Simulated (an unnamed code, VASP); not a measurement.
# Mo4F (F/Mo(100)): VASP beside the unnamed code, part 3 of 3

Aim: how closely do two programs agree when they are given the same cell, functional and k mesh? Of the first pair: The structure shown is the start of the unnamed-code relaxation below; VASP solves that cell, so the two are compared at the walk's first step.

VASP 6.6.1 and the unnamed code.

So far. Step 5 (unnamed code: relaxation, PBE): This is the run of step 2 again, met here at its other cell. Step 7 (Comparison): The forces differ by 10 meV/Å r.m.s., which is 1.7 % of the r.m.s. force of 0.612 eV/Å (both taken over all components). Where the cell holds vacuum, a pressure given here is an average over it and none of the material.

## (9) VASP: single point, PBE, relaxed atoms in a fixed cell, pair 3

Level of this step: PBE, no spin polarisation; plane waves and PAW (Mo_sv, F) (VASP).

The same cell, functional, mesh and smearing now go to VASP, with its own data sets.

INCAR reads:

```
SYSTEM = Mo8F
PREC = Accurate
ENCUT = 520
EDIFF = 1E-06
NELM = 120
ISMEAR = -1
SIGMA = 0.1
LREAL = .FALSE.
ALGO = Normal
GGA = PE
NBANDS = 147
LASPH = .TRUE.
LORBIT = 11
LWAVE = .FALSE.
LCHARG = .FALSE.
ISIF = 2
LDIPOL = .TRUE.
IDIPOL = 3
DIPOL = 0.5 0.5 0.506
LVHAR = .TRUE.
GGA_COMPAT = .FALSE.
NELMDL = -8
KPAR = 4
```

POSCAR reads:

```
Mo8F
1.0
    6.3000000000      0.0000000000      0.0000000000
    0.0000000000      6.3000000000      0.0000000000
    0.0000000000      0.0000000000     23.1988362761
Mo F
16 2
Direct
    0.2500000000      0.2500000000      0.3879504943
    0.0000000000      0.0000000000      0.4558418308
    0.2500000000      0.2500000000      0.5245769625
    0.0000000000      0.0000000000      0.5868803171
    0.2500000000      0.7500000000      0.3879504943
    0.0000000000      0.5000000000      0.4558418308
    0.2500000000      0.7500000000      0.5262283142
    0.0000000000      0.5000000000      0.5868803171
    0.7500000000      0.2500000000      0.3879504943
    0.5000000000      0.0000000000      0.4558418308
    0.7500000000      0.2500000000      0.5262283142
    0.5000000000      0.0000000000      0.5868803171
    0.7500000000      0.7500000000      0.3879504943
    0.5000000000      0.5000000000      0.4558418308
    0.7500000000      0.7500000000      0.5245769625
    0.5000000000      0.5000000000      0.5868803171
    0.2500000000      0.2500000000      0.6476231436
    0.7500000000      0.7500000000      0.6476231436
```

KPOINTS reads:

```
Automatic mesh
0
Gamma
6 6 1
0 0 0
```

PAW data sets: Mo_sv and F (PBE family, release 64).

Launch:

```bash
> mpirun -np 4 vasp_std
```

Numbers of over 12 decimals in the logs are rounded to 6 here.

Log:

```text
[banner, memory and clock lines left out]
running    4 mpi-ranks, on    1 nodes
[...]
|                                                                             |
|               ----> ADVICE to this user running VASP <----                  |
|                                                                             |
|     You have a (more or less) 'large supercell' and for larger cells it     |
|     might be more efficient to use real-space projection operators.         |
|     Therefore, try LREAL= Auto in the INCAR file.                           |
|     Mind: For very accurate calculation, you might also keep the            |
|     reciprocal projection scheme (i.e. LREAL=.FALSE.).                      |
|                                                                             |

 LDA part: xc-table for (Slater+PW92), standard interpolation
 POSCAR, INCAR and KPOINTS ok, starting setup
[...]
entering main loop
       N       E                     dE             d eps       ncg     rms          rms(c)
DAV:   1     0.239008470065E+04    0.23901E+04   -0.14749E+05  3972   0.143E+03
DAV:   2    -0.725872023800E+02   -0.24627E+04   -0.23932E+04  3436   0.419E+02
DAV:   3    -0.181821082850E+03   -0.10923E+03   -0.10456E+03  3648   0.751E+01
DAV:   4    -0.187065928485E+03   -0.52448E+01   -0.51210E+01  3944   0.119E+01
[...]
DAV:  31    -0.169137406630E+03   -0.23672E-05   -0.40140E-07  2160   0.135E-03    0.744E-04
DAV:  32    -0.169137408458E+03   -0.18284E-05   -0.17440E-07  2048   0.925E-04    0.382E-04
DAV:  33    -0.169137408773E+03   -0.31528E-06   -0.15037E-07  2088   0.554E-04
   1 F= -.16913741E+03 E0= -.16886194E+03  d E =-.550944E+00
```

Parts of OUTCAR (step 9):

```text
  Total      -22.6476620    -22.6476620    -10.0709455      0.0000000      0.0000000      0.0000000
  in kB      -39.4082054    -39.4082054    -17.5240115      0.0000000      0.0000000      0.0000000
  external PRESSURE =     -32.1134741 kB  Pullay stress =       0.0000000 kB

 POSITION                                       TOTAL-FORCE (eV/Angst)
 -----------------------------------------------------------------------------------
      1.57500      1.57500      9.00000        -0.000000      0.000000      1.659139
      0.00000      0.00000     10.57500         0.000000     -0.000000     -1.698594
      1.57500      1.57500     12.16958         0.000000     -0.000000     -0.002686
      0.00000      0.00000     13.61494         0.000000     -0.000000      0.037136
      1.57500      4.72500      9.00000        -0.000000     -0.000000      1.656440
      0.00000      3.15000     10.57500        -0.000000     -0.000000     -1.698594
      1.57500      4.72500     12.20788         0.000000     -0.000000     -0.005765
      0.00000      3.15000     13.61494        -0.000000     -0.000000      0.037136
      4.72500      1.57500      9.00000         0.000000      0.000000      1.656440
      3.15000      0.00000     10.57500         0.000000     -0.000000     -1.698594
      4.72500      1.57500     12.20788         0.000000     -0.000000     -0.005765
      3.15000      0.00000     13.61494         0.000000     -0.000000      0.037136
      4.72500      4.72500      9.00000        -0.000000     -0.000000      1.659139
      3.15000      3.15000     10.57500        -0.000000      0.000000     -1.698594
[...]
-----------------------------------------------------------------------------------
    total drift:                                0.000000     -0.000000      0.000660

  FREE ENERGIE OF THE ION-ELECTRON SYSTEM (eV)
  ---------------------------------------------------
  free  energy   TOTEN  =      -169.1374087732 eV

  energy  without entropy=     -168.5864651021  energy(sigma->0) =     -168.86193694

[... 3 further parts left out ...]
[key lines of the parts left out:]
E-fermi :   0.4051
```

This run has no spin polarisation, so a moment on Mo, if there is one, isn't seen.

## (10) Comparison

Compared:

```tsv
quantity	unnamed code	VASP	difference
work function, lower of the two faces (eV)	3.86	3.86	0.00
work function, higher of the two faces (eV)	4.87	4.87	-0.01
```

Forces on 10 of the 18 atoms, those with the largest forces and the largest differences (eV/Å; atoms numbered as in POSCAR):

```tsv
atom	unnamed code x, y, z	VASP x, y, z
Mo1	0.000, 0.000, 1.684	0.000, 0.000, 1.659
Mo2	0.000, 0.000, -1.694	0.000, 0.000, -1.699
Mo4	0.000, 0.000, 0.005	0.000, 0.000, 0.037
Mo5	0.000, 0.000, 1.683	0.000, 0.000, 1.656
Mo6	0.000, 0.000, -1.694	0.000, 0.000, -1.699
Mo8	0.000, 0.000, 0.005	0.000, 0.000, 0.037
Mo10	0.000, 0.000, -1.694	0.000, 0.000, -1.699
Mo12	0.000, 0.000, 0.005	0.000, 0.000, 0.037
Mo13	0.000, 0.000, 1.684	0.000, 0.000, 1.659
Mo14	0.000, 0.000, -1.694	0.000, 0.000, -1.699
```

The forces differ by 11 meV/Å r.m.s., which is 1.8 % of the r.m.s. force of 0.646 eV/Å (both taken over all components). Where the cell holds vacuum, a pressure given here is an average over it and none of the material.

## (11) Results

```yaml
r_m_s_force_difference_single_point_pbe_start_cell_pair_1: 2.5 % of the r.m.s. force
r_m_s_force_difference_single_point_pbe_relaxed_atoms_in_a_fixed_cell_pair_2: 1.7 % of the r.m.s. force
r_m_s_force_difference_single_point_pbe_relaxed_atoms_in_a_fixed_cell_pair_3: 1.8 % of the r.m.s. force
```

**Reading.** The r.m.s. force difference is 2.5 % of the r.m.s. force (single point, PBE, start cell, pair 1), within the 3 % picked in this series as the mark of a large difference. 1 further pair of this series is not shown here. Such differences can come from data sets, numerical settings and the points named under the comparisons, not from the functional's error against experiment.

[Lines on the potential files, build, host, timing and source positions are cut from VASP's logs without a mark.]

[Logs are printed without paths, hosts, clocks, repeated set-up lines and the standing remarks that a program may print on its own settings, such as how far it seeks lower states.]

[Hosts, paths, dates, database ids (printed as entryN), source tags and the programs' standing remarks are cut or masked in the printed files.]

[VASP runs that did not converge can be left out without a line of their own.]
